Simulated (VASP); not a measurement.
A convergence study with VASP on SrTe (rock salt): a few settings are varied, all else stays as given below, so the limit is that of these other settings.

```
CELL_PARAMETERS angstrom
      0.00000     3.33000     3.33000
      3.33000     0.00000     3.33000
      3.33000     3.33000     0.00000
ATOMIC_POSITIONS crystal
  Sr 0.00000 0.00000 0.00000
  Te 0.50000 0.50000 0.50000
```

Method: PBE GGA, VASP's PBE PAW potentials (set 64) (plane waves; VASP). The last row used: 550 eV cut-off, 14×14×14 Γ-centred mesh, second-order Methfessel-Paxton smearing of 0.40 eV, potentials Sr_sv Te.

| setting | E (eV/atom) | pressure (GPa) | irreducible k-points |
|---|---|---|---|
| ISMEAR = -1, SIGMA = 0.01, 4×4×4 mesh | -4.1238 | 1.09 | 8 |
| ISMEAR = -1, SIGMA = 0.1, 4×4×4 mesh | -4.1238 | 1.09 | 8 |
| ISMEAR = 0, SIGMA = 0.01, 4×4×4 mesh | -4.1238 | 1.09 | 8 |
| ISMEAR = 0, SIGMA = 0.2, 4×4×4 mesh | -4.1238 | 1.09 | 8 |
| ISMEAR = 1, SIGMA = 0.05, 4×4×4 mesh | -4.1238 | 1.09 | 8 |
| ISMEAR = 1, SIGMA = 0.2, 4×4×4 mesh | -4.1236 | 1.09 | 8 |
| ISMEAR = 2, SIGMA = 0.05, 4×4×4 mesh | -4.1238 | 1.09 | 8 |
| ISMEAR = 2, SIGMA = 0.2, 4×4×4 mesh | -4.1236 | 1.09 | 8 |
| ISMEAR = -1, SIGMA = 0.01, 8×8×8 mesh | -4.1311 | 1.00 | 29 |
| ISMEAR = -1, SIGMA = 0.2, 8×8×8 mesh | -4.1306 | 1.00 | 29 |
| ISMEAR = 0, SIGMA = 0.01, 8×8×8 mesh | -4.1311 | 1.00 | 29 |
| ISMEAR = 0, SIGMA = 0.4, 8×8×8 mesh | -4.1311 | 1.00 | 29 |
| ISMEAR = 1, SIGMA = 0.05, 8×8×8 mesh | -4.1311 | 1.00 | 29 |
| ISMEAR = 1, SIGMA = 0.4, 8×8×8 mesh | (withheld) | 0.96 | 29 |
| ISMEAR = 2, SIGMA = 0.05, 8×8×8 mesh | -4.1311 | 1.00 | 29 |
| ISMEAR = 2, SIGMA = 0.4, 8×8×8 mesh | -4.1309 | 1.00 | 29 |
| ISMEAR = -1, SIGMA = 0.05, 14×14×14 mesh | -4.1311 | 1.00 | 104 |
| ISMEAR = -1, SIGMA = 0.2, 14×14×14 mesh | -4.1306 | 1.00 | 104 |
| ISMEAR = 0, SIGMA = 0.1, 14×14×14 mesh | -4.1311 | 1.00 | 104 |
| ISMEAR = 0, SIGMA = 0.4, 14×14×14 mesh | -4.1311 | 1.00 | 104 |
| ISMEAR = 1, SIGMA = 0.1, 14×14×14 mesh | -4.1311 | 1.00 | 104 |
| ISMEAR = 1, SIGMA = 0.4, 14×14×14 mesh | (withheld) | 0.96 | 104 |
| ISMEAR = 2, SIGMA = 0.1, 14×14×14 mesh | -4.1311 | 1.00 | 104 |
| ISMEAR = 2, SIGMA = 0.4, 14×14×14 mesh | -4.1309 | 1.00 | 104 |

Question: Some entries are withheld; supply them.

Answer: 
- ISMEAR = 1, SIGMA = 0.4, 14×14×14 mesh, E (eV/atom): -4.1318
- ISMEAR = 1, SIGMA = 0.4, 8×8×8 mesh, E (eV/atom): -4.1319

Left out are rungs that failed or repeat a setting and relaxations that didn't move; long series are thinned to 24 rows.

The compound is SrTe in the rock salt structure. The cell was not relaxed at this level.
